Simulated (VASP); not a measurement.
The cell holds one GaN (zinc blende) (110) slab, with vacuum along c, ions free to move until forces fall under 0.03 eV/Å, no reconstruction beyond this cell, dipole correction on. Ionisation potential and electron affinity count from the cell's own band edges, surface states included.

```xyz
12
Lattice="4.4953 0.0000 0.0000 0.0000 3.1786 0.0000 0.0000 0.0000 24.4537" Properties=species:S:1:pos:R:3 pbc="T T T"
Ga     4.3089     0.0000    15.9972
Ga     2.2744     1.5893    14.6674
Ga     0.0376     0.0000    13.0033
Ga     2.2852     1.5893    11.4504
Ga     0.0268     0.0000     9.7863
Ga     2.0613     1.5893     8.4565
N      1.1726     0.0000    14.6281
N      3.4095     1.5893    16.2407
N      1.1589     0.0000    11.4223
N      3.4066     1.5893    13.0314
N      1.1619     0.0000     8.2130
N      3.4202     1.5893     9.8256
```

The numbers are results of PBEsol GGA, VASP's PBE PAW potentials (set 64) (plane waves; VASP 6.6.1), not measurements. Settings: 450 eV cut-off, 5×6×1 Γ-centred mesh, Gaussian smearing of 0.050 eV, potentials Ga_d N.

Slab and bulk use different k-meshes, so the surface energy is good to a few per cent at best.

Q: Predict its surface energy, ionisation potential, electron affinity.

A: 
```
Item                      Value
--------------------  ---------
surface energy        1.96 J/m²
ionisation potential    5.84 eV
electron affinity       4.24 eV
```

The cell is a thin slab with vacuum, built from GaN (zinc blende, a metastable form; wurtzite is the usual one): (110) face.
